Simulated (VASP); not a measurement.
G0W0@PBE gap of AlN (wurtzite) on a 4×4×2 Γ-centred mesh, against ENCUTGW, at NBANDS = 384 and NOMEGA = 64; VASP with its GW potentials, 500 eV. The gap is the smallest on this mesh. Fit it as a straight line in ENCUTGW^(−3/2).

```
ENCUTGW  gap (eV)
-------  --------
120         5.804
160         5.893
200         5.937
250         5.958
```

**Question.** Fit the rows as the text says and predict the value at 300.

**Answer.** The intercept is 6.042 eV. The line misses the rows by up to 0.006 and gives 5.982 at 300. The run gave 5.964, -0.018 from the line, so with the bands held at 384 the form doesn't hold that far, and the intercept isn't a safe limit.

Left out are failed runs, those that VASP or the mesh makes unfit, and the lowest settings.

The compound is AlN in the wurtzite structure. The cell was not relaxed at this level.
